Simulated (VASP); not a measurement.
Calculation: PBE GGA, VASP's PBE PAW potentials (set 64) (plane waves; VASP).

VASP ran on this input.

**POSCAR**
```
Yb
1
    0.0000000000     8.1344197674     8.1344197674
    8.1344197674     0.0000000000     8.1344197674
    8.1344197674     8.1344197674     0.0000000000
Yb
27
Direct
  0.0000000000   0.0000000000   0.0000000000
  0.0000000000   0.0000000000   0.3333333333
  0.0000000000   0.0000000000   0.6666666667
  0.0000000000   0.3333333333   0.0000000000
  0.0000000000   0.3333333333   0.3333333333
  0.0000000000   0.3333333333   0.6666666667
  0.0000000000   0.6666666667   0.0000000000
  0.0000000000   0.6666666667   0.3333333333
  0.0000000000   0.6666666667   0.6666666667
  0.3333333333   0.0000000000   0.0000000000
  0.3333333333   0.0000000000   0.3333333333
  0.3333333333   0.0000000000   0.6666666667
  0.3333333333   0.3333333333   0.0000000000
  0.3333333333   0.3333333333   0.3333333333
  0.3333333333   0.3333333333   0.6666666667
  0.3333333333   0.6666666667   0.0000000000
  0.3333333333   0.6666666667   0.3333333333
  0.3333333333   0.6666666667   0.6666666667
  0.6666666667   0.0000000000   0.0000000000
  0.6666666667   0.0000000000   0.3333333333
  0.6666666667   0.0000000000   0.6666666667
  0.6666666667   0.3333333333   0.0000000000
  0.6666666667   0.3333333333   0.3333333333
  0.6666666667   0.3333333333   0.6666666667
  0.6666666667   0.6666666667   0.0000000000
  0.6666666667   0.6666666667   0.3333333333
  0.6666666667   0.6666666667   0.6666666667
```

**KPOINTS**
```
Automatic mesh
0
gamma
2 2 2
0 0 0
```

QPOINTS:
```
k-points along high-symmetry lines
13
Line-mode
Cartesian
  0.000000   0.000000   0.000000 ! GAMMA
  0.000000   0.184402   0.000000 ! X

  0.000000   0.184402   0.000000 ! X
  0.046100   0.184402   0.046100 ! U

  0.138301   0.138301   0.000000 ! K
  0.000000   0.000000   0.000000 ! GAMMA

  0.000000   0.000000   0.000000 ! GAMMA
  0.092201   0.092201   0.092201 ! L

  0.092201   0.092201   0.092201 ! L
  0.092201   0.184402   0.000000 ! W

  0.092201   0.184402   0.000000 ! W
  0.000000   0.184402   0.000000 ! X
```

INCAR:
```
SYSTEM = Yb
PREC = Accurate
ENCUT = 400
EDIFF = 1E-7
NELM = 100
ALGO = Normal
LREAL = .FALSE.
LASPH = .TRUE.
ISMEAR = 0
SIGMA = 0.05
GGA = PE
LMAXMIX = 6
LWAVE = .FALSE.
LCHARG = .FALSE.
IBRION = 6
NFREE = 2
POTIM = 0.015
NSW = 1
ISIF = 2
LPHON_DISPERSION = .TRUE.
```

POTCAR, in this order: Yb_2 (PBE.64 set). Program: vasp_std.

Output of the run:

OSZICAR:
```
       N       E                     dE             d eps       ncg     rms          rms(c)
DAV:   1     0.990108765397E+03    0.99011E+03   -0.84077E+04   790   0.124E+03
DAV:   2     0.548637916088E+02   -0.93524E+03   -0.90074E+03   774   0.343E+02
DAV:   3    -0.320039214123E+02   -0.86868E+02   -0.82414E+02   948   0.572E+01
DAV:   4    -0.381987293540E+02   -0.61948E+01   -0.59204E+01   948   0.118E+01
DAV:   5    -0.384074412509E+02   -0.20871E+00   -0.20098E+00   908   0.220E+00    0.395E+01
DAV:   6    -0.386465598164E+02   -0.23912E+00   -0.95140E-02   932   0.618E-01    0.236E+01
DAV:   7    -0.387852283621E+02   -0.13867E+00   -0.61730E-02   876   0.768E-01    0.222E-01
DAV:   8    -0.387857767892E+02   -0.54843E-03   -0.20605E-03   940   0.114E-01    0.964E-02
DAV:   9    -0.387859704492E+02   -0.19366E-03   -0.43484E-04  1012   0.659E-02    0.429E-02
DAV:  10    -0.387859627456E+02    0.77035E-05   -0.18838E-05   932   0.951E-03    0.410E-02
DAV:  11    -0.387859625081E+02    0.23747E-06   -0.24938E-06  1076   0.418E-03    0.126E-03
DAV:  12    -0.387859637999E+02   -0.12918E-05   -0.15519E-07   620   0.796E-04    0.151E-03
DAV:  13    -0.387859641354E+02   -0.33550E-06   -0.15504E-08   532   0.346E-04    0.216E-04
DAV:  14    -0.387859641018E+02    0.33655E-07   -0.35703E-09   492   0.158E-04
   1 F= -.38785964E+02 E0= -.38779814E+02  d E =-.123011E-01
 Found     1 degrees of freedom:
       N       E                     dE             d eps       ncg     rms          rms(c)
DAV:   1    -0.387850034547E+02    0.96068E-03   -0.40329E-01  1072   0.120E+00    0.617E-02
DAV:   2    -0.387857196547E+02   -0.71620E-03   -0.76483E-03  1104   0.218E-01    0.299E-02
DAV:   3    -0.387857283115E+02   -0.86569E-05   -0.22930E-04  1288   0.439E-02    0.972E-03
DAV:   4    -0.387857291624E+02   -0.85088E-06   -0.11752E-05  1232   0.848E-03    0.596E-03
DAV:   5    -0.387857291320E+02    0.30397E-07   -0.25722E-06  1192   0.437E-03    0.154E-03
DAV:   6    -0.387857291400E+02   -0.79581E-08   -0.22178E-07   888   0.131E-03
   2 F= -.38785729E+02 E0= -.38779576E+02  d E =-.123071E-01
       N       E                     dE             d eps       ncg     rms          rms(c)
DAV:   1    -0.387830214755E+02    0.27077E-02   -0.15142E+00  1034   0.288E+00    0.124E-01
DAV:   2    -0.387856898599E+02   -0.26684E-02   -0.28715E-02  1088   0.424E-01    0.585E-02
DAV:   3    -0.387857262009E+02   -0.36341E-04   -0.90823E-04  1280   0.855E-02    0.194E-02
DAV:   4    -0.387857292144E+02   -0.30135E-05   -0.45541E-05  1208   0.172E-02    0.115E-02
DAV:   5    -0.387857291318E+02    0.82666E-07   -0.90810E-06  1184   0.849E-03    0.315E-03
DAV:   6    -0.387857291694E+02   -0.37631E-07   -0.95600E-07  1176   0.258E-03
   3 F= -.38785729E+02 E0= -.38779576E+02  d E =-.123071E-01
```

### OUTCAR
```
------------------------ aborting loop because EDIFF is reached ----------------------------------------
  FORCE on cell =-STRESS in cart. coord.  units (eV):
  Direction    XX          YY          ZZ          XY          YZ          ZX
  --------------------------------------------------------------------------------------
  Total        2.0540523      2.0544866      2.0544866      0.0000000      0.0000000      0.0000000
  in kB        3.0571190      3.0577654      3.0577654      0.0000000      0.0000000      0.0000000
  external PRESSURE =       3.0575499 kB  Pullay stress =       0.0000000 kB
  volume of cell :     1076.49
      direct lattice vectors                 reciprocal lattice vectors
     0.000000000  8.134419767  8.134419767    -0.061467199  0.061467199  0.061467199
     8.134419767  0.000000000  8.134419767     0.061467199 -0.061467199  0.061467199
     8.134419767  8.134419767  0.000000000     0.061467199  0.061467199 -0.061467199
 POSITION                                       TOTAL-FORCE (eV/Angst)
 -----------------------------------------------------------------------------------
     -0.01500      0.00000      0.00000         0.031672      0.000000     -0.000000
      2.71147      2.71147      0.00000        -0.003775     -0.003948     -0.000000
      5.42295      5.42295      0.00000        -0.003862     -0.004075     -0.000000
      2.71147      0.00000      2.71147        -0.003775      0.000000     -0.003948
      5.42295      2.71147      2.71147        -0.000478      0.000435      0.000435
      8.13442      5.42295      2.71147        -0.000220      0.000027     -0.000027
      5.42295      0.00000      5.42295        -0.003862      0.000000     -0.004075
      8.13442      2.71147      5.42295        -0.000220     -0.000027      0.000027
     10.84589      5.42295      5.42295        -0.000428      0.000383      0.000383
      0.00000      2.71147      2.71147        -0.000220     -0.000027     -0.000027
      2.71147      5.42295      2.71147        -0.000428      0.000383     -0.000383
      5.42295      8.13442      2.71147        -0.003862      0.000000      0.004075
      2.71147      2.71147      5.42295        -0.000428     -0.000383      0.000383
      5.42295      5.42295      5.42295        -0.000478     -0.000435     -0.000435
      8.13442      8.13442      5.42295        -0.000074      0.000000     -0.000089
      5.42295      2.71147      8.13442        -0.003862      0.004075     -0.000000
      8.13442      5.42295      8.13442        -0.000074     -0.000089     -0.000000
     10.84589      8.13442      8.13442         0.001956      0.000000     -0.000000
      0.00000      5.42295      5.42295        -0.000220      0.000027      0.000027
      2.71147      8.13442      5.42295        -0.003775      0.000000      0.003948
      5.42295     10.84589      5.42295        -0.000478      0.000435     -0.000435
      2.71147      5.42295      8.13442        -0.003775      0.003948     -0.000000
      5.42295      8.13442      8.13442         0.001718      0.000000     -0.000000
      8.13442     10.84589      8.13442        -0.000074      0.000089     -0.000000
      5.42295      5.42295     10.84589        -0.000478     -0.000435      0.000435
      8.13442      8.13442     10.84589        -0.000074      0.000000      0.000089
     10.84589     10.84589     10.84589        -0.000428     -0.000383     -0.000383
 -----------------------------------------------------------------------------------
    total drift:                                0.000378      0.000000      0.000000
  FREE ENERGIE OF THE ION-ELECTRON SYSTEM (eV)
  ---------------------------------------------------
  free  energy   TOTEN  =       -38.7857291694 eV

  energy  without entropy=      -38.7734220394  energy(sigma->0) =      -38.77957560
```
(Selected blocks of OUTCAR.)

The 4f electrons are frozen in the core of the lanthanide potential, so the 4f levels are missing. Yb is divalent in this metal: its 4f shell is full and carries no moment.

The cell is a supercell, built from Yb (fcc).
